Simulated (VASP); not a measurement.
Method: TPSS meta-GGA, VASP's PBE PAW potentials (set 64) (plane waves; VASP 6.6.1).

VASP input:

File KPOINTS:
```
Automatic mesh
0
Gamma
15 15 15
0 0 0
```

INCAR:
```
! general
SYSTEM  = TiN
PREC    = Accurate
ENCUT   = 520
LREAL   = .FALSE.   ! projection in real space or not
LASPH   = .TRUE.   ! aspherical one-centre terms

! electronic loop
EDIFF   = 1E-7
NELM    = 100
ALGO    = Normal   ! blocked Davidson
LMAXMIX = 4
LMIXTAU = .TRUE.

! smearing
ISMEAR  = 1
SIGMA   = 0.1

! functional
METAGGA = TPSS

! ions
ISIF    = 2   ! forces and stress, cell fixed

! output
LWAVE   = .FALSE.
LCHARG  = .FALSE.
```

File POSCAR:
```
TiN
1.0
  0.0000000000   2.1640189189   2.1640189189
  2.1640189189   0.0000000000   2.1640189189
  2.1640189189   2.1640189189   0.0000000000
Ti N
1 1
Direct
  0.0000000000   0.0000000000   0.0000000000
  0.5000000000   0.5000000000   0.5000000000
```

POTCAR, in this order: Ti_sv N (PBE.64 set). Program: vasp_std.

Question: Predict the energy per atom (σ→0), pressure, band gap (on the k-mesh).

Answer: 
- energy per atom (σ→0) = -14343 meV/atom
- band gap (on the k-mesh) = none (metal, semimetal or under 0.01 eV)
- pressure = -14.81 GPa

File OSZICAR:
```
...
DAV:  21    -0.286861247979E+02    0.51467E-04   -0.24084E-04  3604   0.119E-01    0.171E-02
DAV:  22    -0.286861401267E+02   -0.15329E-04   -0.41397E-05  3756   0.633E-02    0.184E-02
DAV:  23    -0.286861397180E+02    0.40864E-06   -0.43269E-06  3688   0.203E-02    0.149E-02
DAV:  24    -0.286861405764E+02   -0.85834E-06   -0.10254E-06  2876   0.146E-02    0.451E-03
DAV:  25    -0.286861410187E+02   -0.44231E-06   -0.16896E-07  1780   0.647E-03    0.249E-03
DAV:  26    -0.286861415488E+02   -0.53014E-06   -0.96642E-08  1456   0.458E-03    0.155E-03
DAV:  27    -0.286861415180E+02    0.30786E-07   -0.48832E-08  1464   0.302E-03
   1 F= -.28686142E+02 E0= -.28686292E+02  d E =0.450575E-03
```

The compound is TiN in the rock salt structure. This cell is one point of a volume scan, at 1.06 of the reference volume. The electron count is odd and the run is not spin-polarised, which forces a metal.
